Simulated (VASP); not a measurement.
Computed with PBE GGA with D3 dispersion (Becke-Johnson damping), VASP's PBE PAW potentials (set 64) (plane waves; VASP).

Input for VASP

**INCAR**
```
SYSTEM = PbI2
PREC = Accurate
ENCUT = 520
EDIFF = 1E-7
NELM = 100
ALGO = Normal
LREAL = .FALSE.
LASPH = .TRUE.
ISMEAR = 0
SIGMA = 0.05
GGA = PE
IVDW = 12
LMAXMIX = 4
LWAVE = .FALSE.
LCHARG = .FALSE.
ISIF = 4
IBRION = 2
NSW = 30
EDIFFG = -0.01
```

### POSCAR
```
PbI2
1
    2.2292428784    -3.8611620824     0.0000000000
    2.2292428784     3.8611620824     0.0000000000
    0.0000000000     0.0000000000     6.8433132205
Pb I
1 2
Direct
  1.0000000000   0.0000000000   0.0000000000
  0.3333330000   0.6666670000   0.2710688217
  0.6666670000   0.3333330000   0.7289311783
```

KPOINTS:
```
Automatic
0
G
 6 6 3
```

POTCAR, in this order: Pb_d I (PBE.64 set). Program: vasp_std.

The run wrote:

OSZICAR:
```
       N       E                     dE             d eps       ncg     rms          rms(c)
DAV:   1     0.239225146017E+03    0.23923E+03   -0.12071E+04   612   0.140E+03
DAV:   2     0.142475633696E+02   -0.22498E+03   -0.21934E+03   708   0.334E+02
DAV:   3    -0.776504907691E+01   -0.22013E+02   -0.21838E+02   776   0.113E+02
DAV:   4    -0.857310994268E+01   -0.80806E+00   -0.80610E+00   820   0.247E+01
DAV:   5    -0.858750235381E+01   -0.14392E-01   -0.14390E-01   776   0.305E+00    0.407E+00
DAV:   6    -0.844800625986E+01    0.13950E+00   -0.35934E-01   760   0.450E+00    0.271E+00
DAV:   7    -0.844748366875E+01    0.52259E-03   -0.16467E-01   778   0.223E+00    0.105E+00
DAV:   8    -0.844840576217E+01   -0.92209E-03   -0.22316E-02   646   0.145E+00    0.250E-01
DAV:   9    -0.844860599953E+01   -0.20024E-03   -0.20781E-03   658   0.391E-01    0.105E-01
DAV:  10    -0.844872933128E+01   -0.12333E-03   -0.29617E-04   636   0.146E-01    0.318E-02
DAV:  11    -0.844873834838E+01   -0.90171E-05   -0.26114E-05   824   0.343E-02    0.127E-02
DAV:  12    -0.844874138005E+01   -0.30317E-05   -0.10127E-05   644   0.204E-02    0.266E-03
DAV:  13    -0.844874153681E+01   -0.15676E-06   -0.46915E-07   774   0.454E-03    0.191E-03
DAV:  14    -0.844874156889E+01   -0.32083E-07   -0.18103E-07   488   0.337E-03
   1 F= -.94245344E+01 E0= -.94245344E+01  d E =-.942453E+01
       N       E                     dE             d eps       ncg     rms          rms(c)
DAV:   1    -0.845572814031E+01   -0.69866E-02   -0.36385E-01   612   0.254E+00    0.208E-01
DAV:   2    -0.845704755729E+01   -0.13194E-02   -0.14639E-02   652   0.683E-01    0.702E-02
DAV:   3    -0.845703556911E+01    0.11988E-04   -0.28750E-04   738   0.128E-01    0.581E-02
DAV:   4    -0.845702468860E+01    0.10881E-04   -0.31059E-05   692   0.323E-02    0.251E-02
DAV:   5    -0.845702213979E+01    0.25488E-05   -0.77423E-06   702   0.179E-02    0.405E-03
DAV:   6    -0.845702170802E+01    0.43177E-06   -0.92133E-07   644   0.664E-03    0.596E-03
DAV:   7    -0.845702174884E+01   -0.40821E-07   -0.33730E-08   330   0.152E-03
   2 F= -.94330112E+01 E0= -.94330112E+01  d E =-.847682E-02
       N       E                     dE             d eps       ncg     rms          rms(c)
DAV:   1    -0.845569210890E+01    0.13296E-02   -0.32647E+00   612   0.758E+00    0.627E-01
DAV:   2    -0.846801860376E+01   -0.12326E-01   -0.13651E-01   646   0.208E+00    0.230E-01
DAV:   3    -0.846790810696E+01    0.11050E-03   -0.28245E-03   720   0.399E-01    0.196E-01
DAV:   4    -0.846781647761E+01    0.91629E-04   -0.28464E-04   722   0.978E-02    0.871E-02
DAV:   5    -0.846779685705E+01    0.19621E-04   -0.81183E-05   760   0.575E-02    0.151E-02
DAV:   6    -0.846779655768E+01    0.29937E-06   -0.12225E-05   630   0.220E-02    0.194E-02
DAV:   7    -0.846779664173E+01   -0.84051E-07   -0.47378E-07   714   0.505E-03
   3 F= -.94443639E+01 E0= -.94443639E+01  d E =-.198295E-01
       N       E                     dE             d eps       ncg     rms          rms(c)
DAV:   1    -0.846777263210E+01    0.23926E-04   -0.48153E-03   616   0.291E-01    0.235E-02
DAV:   2    -0.846779008326E+01   -0.17451E-04   -0.19298E-04   634   0.779E-02    0.969E-03
DAV:   3    -0.846778981064E+01    0.27262E-06   -0.39581E-06   728   0.153E-02    0.795E-03
DAV:   4    -0.846778941204E+01    0.39860E-06   -0.48308E-07   638   0.402E-03    0.349E-03
DAV:   5    -0.846778921707E+01    0.19496E-06   -0.11020E-07   322   0.221E-03    0.465E-04
DAV:   6    -0.846778916030E+01    0.56776E-07   -0.26953E-08   314   0.145E-03
   4 F= -.94443781E+01 E0= -.94443781E+01  d E =-.198438E-01
       N       E                     dE             d eps       ncg     rms          rms(c)
DAV:   1    -0.846853254669E+01   -0.74333E-03   -0.39075E-02   612   0.143E+00    0.131E-01
DAV:   2    -0.846820381222E+01    0.32873E-03   -0.15040E-03   818   0.409E-01    0.776E-02
DAV:   3    -0.846800957582E+01    0.19424E-03   -0.25253E-04   770   0.198E-01    0.315E-02
DAV:   4    -0.846799078122E+01    0.18795E-04   -0.61311E-05   842   0.923E-02    0.756E-03
DAV:   5    -0.846799121146E+01   -0.43024E-06   -0.48650E-06   896   0.205E-02    0.393E-03
DAV:   6    -0.846799137896E+01   -0.16750E-06   -0.33992E-07   592   0.532E-03    0.132E-03
DAV:   7    -0.846799142823E+01   -0.49262E-07   -0.64472E-08   350   0.222E-03
   5 F= -.94445731E+01 E0= -.94445731E+01  d E =-.194914E-03
       N       E                     dE             d eps       ncg     rms          rms(c)
DAV:   1    -0.847103884228E+01   -0.30475E-02   -0.20394E-01   612   0.326E+00    0.298E-01
DAV:   2    -0.846932327909E+01    0.17156E-02   -0.77581E-03   706   0.856E-01    0.176E-01
DAV:   3    -0.846832624485E+01    0.99703E-03   -0.13133E-03   738   0.389E-01    0.727E-02
DAV:   4    -0.846822273200E+01    0.10351E-03   -0.27021E-04   842   0.207E-01    0.183E-02
DAV:   5    -0.846822522932E+01   -0.24973E-05   -0.30553E-05   856   0.481E-02    0.939E-03
DAV:   6    -0.846822605635E+01   -0.82703E-06   -0.17706E-06   626   0.123E-02    0.334E-03
DAV:   7    -0.846822638511E+01   -0.32875E-06   -0.41263E-07   654   0.548E-03    0.140E-03
DAV:   8    -0.846822638542E+01   -0.31423E-09   -0.19431E-08   334   0.159E-03
   6 F= -.94447908E+01 E0= -.94447908E+01  d E =-.412625E-03
```

File OUTCAR:
```
------------------------ aborting loop because EDIFF is reached ----------------------------------------
 Edisp (eV)   -0.97656
  FORCE on cell =-STRESS in cart. coord.  units (eV):
  Direction    XX          YY          ZZ          XY          YZ          ZX
  --------------------------------------------------------------------------------------
  Total       0.80175     0.80175     0.78883     0.00000     0.00000     0.00000
  in kB      10.90386    10.90386    10.72806     0.00000     0.00000     0.00000
  external pressure =       10.85 kB  Pullay stress =        0.00 kB
  volume of cell :      117.81
      direct lattice vectors                 reciprocal lattice vectors
     2.235309861 -3.871670461 -0.000000000     0.223682635 -0.129143223 -0.000000000
     2.235309861  3.871670461  0.000000000     0.223682635  0.129143223  0.000000000
    -0.000000000 -0.000000000  6.806215879    -0.000000000 -0.000000000  0.146924520
  FREE ENERGIE OF THE ION-ELECTRON SYSTEM (eV)
  ---------------------------------------------------
  free  energy   TOTEN  =        -9.4447907710 eV

  energy  without entropy=       -9.4447907710  energy(sigma->0) =       -9.44479077

 reached required accuracy - stopping structural energy minimisation
```
(Selected blocks of OUTCAR.)

CONTCAR:
```
PbI2
   1.00000000000000
     2.2353098607634663   -3.8716704605562966   -0.0000000000000000
     2.2353098607634663    3.8716704605562966    0.0000000000000000
    -0.0000000000000000   -0.0000000000000001    6.8062158785209430
  Pb              I
     1     2
Direct
     0.0000000000000000    0.0000000000000000    0.0000000000000000
     0.3333330000000032    0.6666669999999968    0.2804536540314913
     0.6666669999999968    0.3333330000000032    0.7195463459685087
```

The compound is PbI2 in the 1T layered structure. This cell is one point of a volume scan, at 0.94 of the reference volume. Symmetry was kept, so distortions that lower it aren't found.
